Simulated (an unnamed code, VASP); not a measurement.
# Cross-check of Ni (Ni strained to the junction's net) between VASP and the unnamed code

Aim: how closely do two programs agree when they are given the same cell, functional and k mesh? The structure shown is the end of the unnamed-code relaxation below.

Main program and level: unnamed code; plane waves, with VASP 6.6.1 beside it; PBE.

## Step 1: The structure

Symmetry: I4/mmm, No. 139, tetragonal system. The conventional cell has a = 2.507 Å, b = 2.507 Å, c = 3.491 Å, α = 90.00°, β = 90.00°, γ = 90.00°. Ni has 12 Ni at 2.49 to 2.51 Å nearest.

## Step 2: unnamed code: relaxation, PBE

The unnamed code runs on its default PAW (the set named soft_2) files.

This run makes the geometry at which the two programs are then compared.

input.yaml reads:

```yaml
crystal:
  lattice:
    - [2.507, 0.0, 0.0]
    - [0.0, 2.507, 0.0]
    - [0.0, 0.0, 3.5021966194]
  atoms:
    - { symbol: Ni, position: [0.0, 0.0, 0.0], spin: 0.7 }
    - { symbol: Ni, position: [0.5, 0.5, 0.5], spin: 0.7 }
magnetization:
  spin_polarized: true
kpoints:
  mp_grid: { grid: [14, 14, 9] }
scf:
  occupations: { method: fermi_dirac, width: 0.1 }
  max_iter: 150
hamiltonian:
  xc: pbe
relax:
  f_tol: 0.01
  max_steps: 40
  cell: { fix: [a, b, angles] }
```

On the command line:

```console
> dft run input.yaml --threads 4 --pin off --max-ram 10240MiB --backend cpu --events-out ev --progress --plain --runs-dir out
```

Numbers of over 12 decimals in the logs are rounded to 6 here.

What it wrote:

```text
Engine: dft, x86_64-unknown-linux-gnu
Pseudopotentials: kind: paw
Pseudopotential: Ni, paw, valence charge 18, recommended cutoff 420 eV (normal), Ni.paw
Functional definition: PBE
  parameter kappa = 0.804
  parameter beta = 0.066725
  exchange = pbe_x(kappa = kappa, mu = beta*pi^2/3)
  correlation = pbe_c(beta = beta)
Crystal: 2 atoms, lattice volume = 22.011 Å³
Basis set: ecut = 420 eV, 419 PW (Γ), exchange–correlation on 36×36×48 points (8 copies of the dense FFT grid, shifted against one another)
Bands: 23, of which v1, the nominal top of the filled ones, is band 18 counted from 1 (17 counted from 0)
Symmetry: 32 space group operations
Space group: I4/mmm (ITA 139), of the structure as read, at distance tolerance 2.8e-5 Å
Magnetic group: BNS 139.531 (UNI 1191), of the structure as read, at distance tolerance 2.8e-5 Å
k-points: 180 of 1764
Non-local potential: Ni, projectors of the file, l = 0: 3, l = 1: 2, l = 2: 3, l = 3: 1
PAW form: soft (Blöchl's): semilocal exchange-correlation on the pseudo side does not see the compensation charge
PAW one-centre angular grid: Ni, 590 points (default); XC on 64 Gauss nodes
Initial density: superposition of atomic densities (chi_scale 0.1, normalization cell)
Starting moments: Σ|m| = 1.4 μB on 2 of 2 sites
Initial wavefunctions: pseudopotential atomic-orbital guess
Functional: x = pbe(κ = 0.804, μ = 0.219515), c = pbe(β = 0.066725)
iter 1 solved again at ethr=2.60e-3 eV; its pass at ethr=3.10e-3 eV (dr2=9.35e-1 eV) is discarded
SCF iter   1: F=—  HF=-11677.902520 eV  |F-HF|=—  |Δ(HF+E_count)|=         —  Δρ=6.61e-2 (↑1.81e-2 ↓6.61e-2)  dr2=9.35e-1  dr2_m=1.23e-1  M=1.465 μB ∫|m|=1.545 μB  β_m=0.30  ethr=2.60e-3  ⟨swp⟩=1.0  Hψ=40808  notcnv=0
Mixer restart at iter 1: flushing history
preconditioner: auto → none  [metal: Δε(μ)=0.007 eV  Ē_g=9.217 eV  σ=0.100 eV  W_gap=0.02  n_scr=6 (ndim 8)  ℏωp=35.4 eV  f_vac=0.000  D(μ)=3.49/eV (n_scr^D=56)  sad-step TF]
SCF iter   2: F=—  HF=-11677.839680 eV  |F-HF|=—  |Δ(HF+E_count)|=   6.28e-2  Δρ=2.62e-2 (↑2.62e-2 ↓1.59e-2)  dr2=2.79e-2  dr2_m=6.47e-2  M=1.442 μB ∫|m|=1.545 μB  β_m=0.31  ethr=2.60e-3  ⟨swp⟩=2.0  Hψ=12597  notcnv=0
SCF iter   3: F=—  HF=-11678.461542 eV  |F-HF|=—  |Δ(HF+E_count)|=         —  Δρ=2.59e-2 (↑2.59e-2 ↓1.02e-2)  dr2=3.76e-2  dr2_m=5.14e-2  M=1.465 μB ∫|m|=1.593 μB  β_m=0.31  ethr=7.75e-5  ⟨swp⟩=2.1  Hψ=16258  notcnv=0  defer=11
Mixer restart at iter 3: flushing history
SCF iter   4: F=—  HF=-11678.875028 eV  |F-HF|=—  |Δ(HF+E_count)|=   4.13e-1  Δρ=1.51e-2 (↑1.51e-2 ↓5.74e-3)  dr2=2.03e-2  dr2_m=1.42e-2  M=1.418 μB ∫|m|=1.560 μB  β_m=0.56  ethr=7.75e-5  ⟨swp⟩=2.1  Hψ=14307  notcnv=0  defer=11
SCF iter   5: F=—  HF=-11679.415724 eV  |F-HF|=—  |Δ(HF+E_count)|=   5.41e-1  Δρ=1.15e-2 (↑4.25e-3 ↓1.15e-2)  dr2=3.11e-2  dr2_m=3.96e-3  M=1.309 μB ∫|m|=1.481 μB  β_m=0.52  ethr=5.65e-5  ⟨swp⟩=2.0  Hψ=16285  notcnv=0  defer=22
SCF iter   6: F=-11679.324876 eV  HF=-11679.558438 eV  |F-HF|=2.34e-1  |Δ(HF+E_count)|=   1.43e-1  Δρ=2.12e-2 (↑2.06e-2 ↓2.12e-2)  dr2=2.04e-1  dr2_m=4.11e-5  M=1.291 μB ∫|m|=1.474 μB  β_m=0.78  ethr=5.65e-5  ⟨swp⟩=2.1  Hψ=18111  notcnv=0  defer=29
SCF iter   7: F=-11679.493101 eV  HF=-11679.492794 eV  |F-HF|=3.08e-4  |Δ(HF+E_count)|=   6.56e-2  Δρ=3.96e-3 (↑7.41e-4 ↓3.96e-3)  dr2=2.48e-3  dr2_m=6.91e-4  M=1.261 μB ∫|m|=1.442 μB  β_m=0.89  ethr=5.65e-5  ⟨swp⟩=2.0  Hψ=17786  notcnv=0  defer=32
SCF iter   8: F=-11679.493835 eV  HF=-11679.494153 eV  |F-HF|=3.18e-4  |Δ(HF+E_count)|=   1.36e-3  Δρ=2.08e-3 (↑5.75e-4 ↓2.08e-3)  dr2=8.81e-4  dr2_m=1.33e-4  M=1.255 μB ∫|m|=1.436 μB  β_m=0.94  ethr=6.89e-6  ⟨swp⟩=1.3  Hψ=10295  notcnv=0  defer=32
SCF iter   9: F=-11679.494261 eV  HF=-11679.494265 eV  |F-HF|=4.34e-6  |Δ(HF+E_count)|=   1.12e-4  Δρ=1.72e-4 (↑3.28e-5 ↓1.72e-4)  dr2=5.03e-6  dr2_m=1.11e-6  M=1.253 μB ∫|m|=1.433 μB  β_m=0.97  ethr=2.45e-6  ⟨swp⟩=2.1  Hψ=11288  notcnv=0  defer=32
SCF iter  10: F=-11679.494264 eV  HF=-11679.494265 eV  |F-HF|=3.64e-7  |Δ(HF+E_count)|=   4.60e-7  Δρ=4.41e-5 (↑3.04e-5 ↓4.41e-5)  dr2=6.90e-7  dr2_m=1.34e-8  M=1.253 μB ∫|m|=1.433 μB  β_m=0.97  ethr=1.40e-8  ⟨swp⟩=2.2  Hψ=13647  notcnv=0  defer=32
SCF iter  11: F=-11679.494265 eV  HF=-11679.494265 eV  |F-HF|=6.09e-8  |Δ(HF+E_count)|=   4.21e-8  Δρ=1.72e-5 (↑1.02e-5 ↓1.72e-5)  dr2=9.28e-8  dr2_m=3.03e-9  M=1.253 μB ∫|m|=1.433 μB  β_m=0.98  ethr=1.92e-9  ⟨swp⟩=2.3  Hψ=10541  notcnv=0  defer=32
SCF iter  12: F=-11679.494265 eV  HF=-11679.494265 eV  |F-HF|=1.02e-9  |Δ(HF+E_count)|=   6.76e-9  Δρ=2.08e-6 (↑1.04e-6 ↓2.08e-6)  dr2=1.23e-9  dr2_m=6.36e-11  M=1.253 μB ∫|m|=1.433 μB  ethr=2.58e-10  ⟨swp⟩=2.4  Hψ=27317  notcnv=0
at 1 of the mixer's solves, the last at iteration 5, it left a direction of its history that read negative out of its fit and stepped the other way along it
SCF 1 converged in 12 iterations: F = -11679.494265 eV  dr2 = 1.23e-9
[...]
Crystal: 2 atoms, lattice volume = 21.984 Å³
Initial density: handed on by an earlier stage of this run
Starting moments: Σ|m| = 1.4 μB on 2 of 2 sites; this step starts from the density that it was given
Initial wavefunctions: those handed on with the density
iter 1 solved again at ethr=5.84e-8 eV; its pass at ethr=3.10e-3 eV (dr2=2.10e-5 eV) is discarded
SCF iter   1: F=—  HF=-11679.494391 eV  |F-HF|=—  |Δ(HF+E_count)|=         —  Δρ=2.30e-4 (↑1.80e-4 ↓2.30e-4)  dr2=2.14e-5  dr2_m=1.93e-7  M=1.253 μB ∫|m|=1.433 μB  β_m=0.65  ethr=5.84e-8  ⟨swp⟩=2.0  Hψ=38069  notcnv=0
preconditioner: auto → none  [metal: Δε(μ)=0.003 eV  Ē_g=9.875 eV  σ=0.100 eV  W_gap=0.01  n_scr=2 (ndim 8)  ℏωp=35.4 eV  f_vac=0.000  D(μ)=3.40/eV (n_scr^D=48)]
SCF iter   2: F=—  HF=-11679.494400 eV  |F-HF|=—  |Δ(HF+E_count)|=   8.29e-6  Δρ=3.37e-4 (↑3.01e-4 ↓3.37e-4)  dr2=4.61e-5  dr2_m=9.39e-8  M=1.253 μB ∫|m|=1.433 μB  β_m=0.28  ethr=5.84e-8  ⟨swp⟩=2.0  Hψ=14880  notcnv=0  recentre
SCF iter   3: F=—  HF=-11679.494384 eV  |F-HF|=—  |Δ(HF+E_count)|=   1.53e-5  Δρ=2.89e-5 (↑2.06e-5 ↓2.89e-5)  dr2=1.21e-7  dr2_m=2.61e-8  M=1.253 μB ∫|m|=1.433 μB  β_m=0.50  ethr=5.84e-8  ⟨swp⟩=2.6  Hψ=14419  notcnv=0
SCF iter   4: F=—  HF=-11679.494387 eV  |F-HF|=—  |Δ(HF+E_count)|=   2.17e-6  Δρ=4.52e-5 (↑9.82e-6 ↓4.52e-5)  dr2=3.50e-7  dr2_m=8.45e-8  M=1.253 μB ∫|m|=1.433 μB  β_m=0.50  ethr=3.36e-10  ⟨swp⟩=2.0  Hψ=14534  notcnv=0
SCF iter   5: F=—  HF=-11679.494387 eV  |F-HF|=—  |Δ(HF+E_count)|=   3.75e-7  Δρ=3.45e-5 (↑6.76e-6 ↓3.45e-5)  dr2=1.56e-7  dr2_m=6.32e-8  M=1.253 μB ∫|m|=1.433 μB  β_m=0.50  ethr=3.36e-10  ⟨swp⟩=2.1  Hψ=10752  notcnv=0
SCF iter   6: F=-11679.494388 eV  HF=-11679.494388 eV  |F-HF|=9.46e-8  |Δ(HF+E_count)|=   1.29e-6  Δρ=1.58e-5 (↑1.39e-5 ↓1.58e-5)  dr2=1.10e-7  dr2_m=5.90e-10  M=1.252 μB ∫|m|=1.432 μB  ethr=3.36e-10  ⟨swp⟩=2.2  Hψ=31368  notcnv=0
SCF 2 converged in 6 iterations: F = -11679.494388 eV  dr2 = 1.10e-7
relax step   2: F+E_penalty+E_count = -11679.49438816 eV  Δ(F+E_penalty+E_count) = -1.234e-4 eV  max|allowed force component| = 2.682e-29 eV/Å  Δτ_max = 0.0000 Å  P = -1.439 GPa  Ω = 21.984 Å³  energy of the carried Pulay correction = +9.873e-6 eV  fix = [a, b, alpha, beta, gamma]  reactions: a -1.913, b -1.913 GPa  (6 SCF iters, dr2 threshold 2.00e-7 eV, accepted)
[...]
relax step   3: F+E_penalty+E_count = -11679.49446462 eV  Δ(F+E_penalty+E_count) = -7.646e-5 eV  max|allowed force component| = 2.136e-29 eV/Å  Δτ_max = 0.0000 Å  P = -1.077 GPa  Ω = 21.943 Å³  energy of the carried Pulay correction = +2.454e-5 eV  fix = [a, b, alpha, beta, gamma]  reactions: a -1.620, b -1.620 GPa  (7 SCF iters, dr2 threshold 2.00e-7 eV, accepted)
[...]
relax step   4: F+E_penalty+E_count = -11679.49443942 eV  Δ(F+E_penalty+E_count) = +2.520e-5 eV  max|allowed force component| = 2.761e-30 eV/Å  Δτ_max = 0.0000 Å  P = -1.074 GPa  Ω = 21.943 Å³  fix = [a, b, alpha, beta, gamma]  reactions: a -1.617, b -1.617 GPa  stress off target by 1.40e-2 GPa on what of the cell is left free  SCF on the basis re-selected at this cell (its energy is not comparable with the rows above)  (7 SCF iters)
basis re-selected at this cell: Δ(F+E_penalty+E_count) = +2.520e-5 eV, ΔP = +0.003 GPa vs the last step (what re-selecting the basis moved, of the pressure what is left beyond the Pulay correction that the steps carried, after the strain that the cell walked since its last selection, with what the two solves' SCF thresholds leave and, on support functions, any second-order correction that the steps lacked; it is no m [...]
SCF converged after 7 iterations
Magnetization: 1.2512 μB (18.6256 up, 17.3744 down)
Absolute magnetization: 1.4321 μB (∫|ρ↑−ρ↓|, with the PAW one-centre terms)
Spin contamination: 0.0139 ħ² per cell (⟨S²⟩ above its minimum at these occupations)
Per-site moments (μB) at R_I (Å): [(0.664213, 1.026262), (0.664213, 1.026262)]
Free energy (F): -11679.494439 eV
Harris-Foulkes:  -11679.494439 eV  (|F-HF|=5.46e-12)
Internal energy: -11679.385279 eV  (E = F + TS)
E sigma→0 (E₀):  -11679.439859 eV
Entropy (-TS):   -0.109160 eV (-54.580 meV/atom)
Fermi energy:    17.985306 eV
--- Per-component energies (eV) ---
  E_band       = -574.608645
  E_kinetic    = 563.888866
  E_local      = -6901.850914  (includes V_loc(G=0)·N_el)
  E_nonlocal   = 1271.344108
  E_hartree    = 2880.436847
  E_xc         = -169.425177
  E_vxc        = -218.461792  (∫ρ·V_xc dr)
  E_paw        = -3259.448609  (= ΣΔE_a)
  E_vpaw       = -1050.403547  (= ΣTr[D̂ρ^β])
  E_aug_tail   = 0.000990  (compensation charges beyond the density's cutoff)
  E_ewald      = -6064.331391
  E_smearing   = -0.109160  (= −TS)
  E_closure    = -0.000000  (closes the sum)
  Σ components = -11679.494439   (vs F -11679.494439, Δ=0.00e0)
--- Forces (eV/Å), atoms counted from 1 ---
  atom   1  Ni    -0.00000000     0.00000000    -0.00000000
  atom   2  Ni    -0.00000000    -0.00000000    -0.00000000
  max |Σ_I F_I| component: 7.10e-30 eV/Å
--- Stress (GPa, compression-positive) ---
       -1.617336       0.000000       0.000000
        0.000000      -1.617336      -0.000000
        0.000000      -0.000000       0.014020
  P = ⅓ Tr σ = -1.0736 GPa (-10.736 kbar)
--- Relaxed structure (3 steps of the walk, 3 accepted, 1 SCFs on fresh bases) ---
  F+E_penalty+E_count = -11679.49443942 eV   max|allowed force component| = 2.761e-30 eV/Å   (the final SCF, on the basis selected at the relaxed cell)
  cell:  # Å, volume = 21.9425 Å³
    - [2.507, 0, 0]
    - [0, 2.507, 0]
    - [0, 0, 3.491222]
  atoms:
    - { symbol: Ni, position: [0.0, 0.0, 0.0] }
    - { symbol: Ni, position: [0.5, 0.5, 0.5] }
```

It took 7.4 s on 4 threads of AMD EPYC 9R14 (Zen 4), shared host; peak memory 0.51 GiB.

## Step 3: VASP: single point, PBE

The same cell, functional, mesh and smearing now go to VASP, with its own data sets.

Lines of VASP's logs that name or quote its potential files are left out.

INCAR reads:

```
SYSTEM = Ni
PREC = Accurate
ENCUT = 600
EDIFF = 1E-06
NELM = 200
ISMEAR = -1
SIGMA = 0.1
LREAL = .FALSE.
ALGO = Normal
GGA = PE
NBANDS = 18
ISPIN = 2
MAGMOM = 0.66 0.66
LASPH = .TRUE.
LMAXMIX = 4
LORBIT = 11
LWAVE = .FALSE.
LCHARG = .FALSE.
ISIF = 2
GGA_COMPAT = .FALSE.
```

POSCAR reads:

```
Ni
1.0
    2.5070000000      0.0000000000      0.0000000000
    0.0000000000      2.5070000000      0.0000000000
    0.0000000000      0.0000000000      3.4912222142
Ni
2
Direct
    0.0000000000      0.0000000000      0.0000000000
    0.5000000000      0.5000000000      0.5000000000
```

KPOINTS reads:

```
Automatic mesh
0
Gamma
14 14 9
0 0 0
```

PAW data sets: Ni (PBE family, release 64).

On the command line:

```console
> mpirun -np 1 vasp_std
```

What it wrote:

```text
[banner, memory and clock lines left out]
running    1 mpi-ranks, on    1 nodes
 distrk:  each k-point on    1 cores,    1 groups
 distr:  one band on    1 cores,    1 groups

 POSCAR found type information on POSCAR Ni
 POSCAR found :  1 types and       2 ions
 LDA part: xc-table for (Slater+PW92), standard interpolation
 POSCAR, INCAR and KPOINTS ok, starting setup
 FFT: planning ... GRIDC
 FFT: planning ... GRID_SOFT
 FFT: planning ... GRID
 WAVECAR not read
 entering main loop
       N       E                     dE             d eps       ncg     rms          rms(c)
DAV:   1     0.968930737279E+02    0.96893E+02   -0.98119E+03 13880   0.169E+03
DAV:   2    -0.881517775487E+01   -0.10571E+03   -0.98923E+02 13018   0.262E+02
DAV:   3    -0.129909609755E+02   -0.41758E+01   -0.40551E+01 14134   0.660E+01
DAV:   4    -0.130470778841E+02   -0.56117E-01   -0.56076E-01 15058   0.666E+00
DAV:   5    -0.130486258430E+02   -0.15480E-02   -0.15479E-02 14294   0.106E+00    0.139E+01
DAV:   6    -0.116907609654E+02    0.13579E+01   -0.10156E+01 14134   0.676E+01    0.859E+00
DAV:   7    -0.110280162963E+02    0.66274E+00   -0.20452E+00 14152   0.279E+01    0.265E+00
DAV:   8    -0.109998827229E+02    0.28134E-01   -0.15755E-02 18714   0.172E+00    0.129E+00
DAV:   9    -0.109950478131E+02    0.48349E-02   -0.87836E-04 19764   0.439E-01    0.386E-01
DAV:  10    -0.109939717479E+02    0.10761E-02   -0.12443E-04 19472   0.200E-01    0.109E-01
DAV:  11    -0.109938762711E+02    0.95477E-04   -0.71155E-05 17470   0.136E-01    0.306E-02
DAV:  12    -0.109938770164E+02   -0.74530E-06   -0.51736E-06 15090   0.343E-02
   1 F= -.10993877E+02 E0= -.10938536E+02  d E =-.110683E+00  mag=     1.2207
```

Parts of OUTCAR (step 3):

```text
ion  position               nearest neighbor table
   1  0.000  0.000  0.000-   2 2.49   2 2.49   2 2.49   2 2.49   2 2.49   2 2.49   2 2.49   2 2.49

  LATTYP: Found a simple tetragonal cell.
 ALAT       =     2.5070000000
 C/A-ratio  =     1.3925896347

 Subroutine GETGRP returns: Found 16 space group operations
 (whereof 16 operations were pure point group operations)

The static configuration has the point symmetry D_4h.

 Found    180 irreducible k-points:

   k-points           NKPTS =    180   k-points in BZ     NKDIM =    180   number of bands    NBANDS=     18

   dimension x,y,z NGX =    20 NGY =   20 NGZ =   28
   dimension x,y,z NGXF=    40 NGYF=   40 NGZF=   56

   ENCUT  =  600.0 eV  44.10 Ry    6.64 a.u.   5.01  5.01  6.97*2*pi/ulx,y,z

   NELECT =      20.0000    total number of electrons

 k-points in reciprocal lattice and weights: Automatic mesh
   0.00000000  0.00000000  0.00000000       0.001
   0.07142857  0.00000000  0.00000000       0.002
   0.14285714  0.00000000  0.00000000       0.002
   0.21428571  0.00000000  0.00000000       0.002
   0.28571429  0.00000000  0.00000000       0.002
   0.35714286  0.00000000  0.00000000       0.002
   0.42857143  0.00000000  0.00000000       0.002
   0.50000000  0.00000000  0.00000000       0.001
   0.07142857  0.07142857  0.00000000       0.002
[...]
0.50000000  0.42857143  0.44444444       0.005
   0.50000000  0.50000000  0.44444444       0.001

 average (electrostatic) potential at core
       1 -82.1057       2 -82.1057

 E-fermi :   9.2458

 spin component 1
 k-point     1 :       0.0000    0.0000    0.0000
  band No.  band energies     occupation
    ...
      7       7.9619      1.00000
      8       8.0614      0.99999
      9       8.7061      0.99549
     10       8.8058      0.98787
     11       8.8058      0.98787
     12      11.9434      0.00000
     13      18.6817      0.00000
     14      23.7516      0.00000
     15      23.7516      0.00000
     16      28.6736      0.00000
    ...

 k-point     2 :       0.0714    0.0000    0.0000
  band No.  band energies     occupation
    ...
      7       7.9351      1.00000
      8       8.0621      0.99999
      9       8.5570      0.99898
     10       8.6502      0.99742
     11       8.7842      0.99020
     12      12.3241      0.00000
     13      18.7128      0.00000
     14      22.4928      0.00000
     15      23.9515      0.00000
     16      29.3387      0.00000
    ...

 k-point     3 :       0.1429    0.0000    0.0000
  band No.  band energies     occupation
    ...
      7       7.8615      1.00000
      8       8.0326      0.99999
      9       8.0765      0.99999
     10       8.4964      0.99944
     11       8.7200      0.99482
     12      13.2442      0.00000
     13      18.7640      0.00000
     14      20.2101      0.00000
     15      24.5362      0.00000
     16      29.9541      0.00000
    ...

 k-point     4 :       0.2143    0.0000    0.0000
  band No.  band energies     occupation
    ...
      7       7.4841      1.00000
      8       7.7596      1.00000
      9       8.1488      0.99998
     10       8.2807      0.99994
     11       8.6149      0.99818
     12      14.4516      0.00000
     13      17.5095      0.00000
     14      19.2476      0.00000
     15      25.4681      0.00000
     16      29.0972      0.00000
    ...

 k-point     5 :       0.2857    0.0000    0.0000
  band No.  band energies     occupation
    ...
      7       7.2384      1.00000
      8       7.6549      1.00000
      9       8.0463      0.99999
     10       8.3478      0.99987
     11       8.4721      0.99956
     12      15.2478      0.00000
     13      15.8460      0.00000
     14      19.5948      0.00000
     15      26.6999      0.00000
     16      26.9339      0.00000
    ...

 k-point     6 :       0.3571    0.0000    0.0000
  band No.  band energies     occupation
    ...
      7       7.4368      1.00000
      8       7.5739      1.00000
      9       7.8326      1.00000
     10       8.2965      0.99992
     11       8.7153      0.99506
     12      13.1868      0.00000
     13      17.3896      0.00000
     14      20.2069      0.00000
     15      24.8140      0.00000
     16      25.6222      0.00000
    ...

  Total       -0.2431499     -0.2431499     -0.0241591      0.0000000      0.0000000      0.0000000
  in kB      -17.7540948    -17.7540948     -1.7640278      0.0000000      0.0000000      0.0000000
  external PRESSURE =     -12.4240725 kB  Pullay stress =       0.0000000 kB

  energy-cutoff  :      600.00
  volume of cell :       21.94
      direct lattice vectors                 reciprocal lattice vectors
     2.507000000  0.000000000  0.000000000     0.398883127  0.000000000  0.000000000
     0.000000000  2.507000000  0.000000000     0.000000000  0.398883127  0.000000000
     0.000000000  0.000000000  3.491222214     0.000000000  0.000000000  0.286432641

 POSITION                                       TOTAL-FORCE (eV/Angst)
 -----------------------------------------------------------------------------------
      0.00000      0.00000      0.00000         0.000000      0.000000      0.000000
      1.25350      1.25350      1.74561        -0.000000     -0.000000     -0.000000
 -----------------------------------------------------------------------------------
    total drift:                               -0.000000      0.000000      0.000000

  FREE ENERGIE OF THE ION-ELECTRON SYSTEM (eV)
  ---------------------------------------------------
  free  energy   TOTEN  =       -10.9938770164 eV

  energy  without entropy=      -10.8831943185  energy(sigma->0) =      -10.93853567

 total charge
# of ion       s       p       d       tot
------------------------------------------
    1        0.494   0.490   8.311   9.295
    2        0.494   0.490   8.311   9.295
--------------------------------------------------
tot          0.988   0.980  16.623  18.591

 magnetization (x)
# of ion       s       p       d       tot
------------------------------------------
    1       -0.006  -0.024   0.654   0.623
    2       -0.006  -0.024   0.654   0.623
--------------------------------------------------
tot         -0.013  -0.049   1.307   1.246

[... 6 further parts left out ...]
```

The run ends at a pressure of -1.24 GPa.

## Step 4: Side by side

Known differences besides the potentials themselves: VASP starts from the moments at which the unnamed code ended; the data sets hold 36 valence electrons in the unnamed code (on its default PAW (the set named soft_2) files) and 20 in VASP; the cutoff is 420 eV in the unnamed code and 600 eV in VASP; the unnamed code's pressure holds a Pulay correction, VASP's none; site moments are counted in spheres of each program's own size. Total energies have different zeros and are not compared.

The two programs side by side:

| quantity | unnamed code | VASP | difference |
| --- | --- | --- | --- |
| pressure (GPa) | -1.07 | -1.24 | +0.17 |
| total moment (μB) | 1.25 | 1.22 | +0.03 |
| moment on Ni1 (μB) | 0.66 | 0.62 | +0.04 |
| moment on Ni2 (μB) | 0.66 | 0.62 | +0.04 |

## Step 5: What came out

- difference in total moment (single point, PBE): 0.030 μB

The difference in total moment is 0.030 μB (single point, PBE). The data sets hold unlike numbers of valence electrons (36 in the unnamed code and 20 in VASP), so part of the differences may come from the potentials. How closely two codes agree says nothing of how well the functional describes the real material.

[Lines on the potential files, build, host, timing and source positions are cut from VASP's logs without a mark.]

[Logs are printed without paths, hosts, clocks, repeated set-up lines and the standing remarks that a program may print on its own settings, such as how far it seeks lower states.]

[Hosts, paths, dates, database ids (printed as entryN), source tags and the programs' standing remarks are cut or masked in the printed files.]

[VASP runs that did not converge can be left out without a line of their own.]
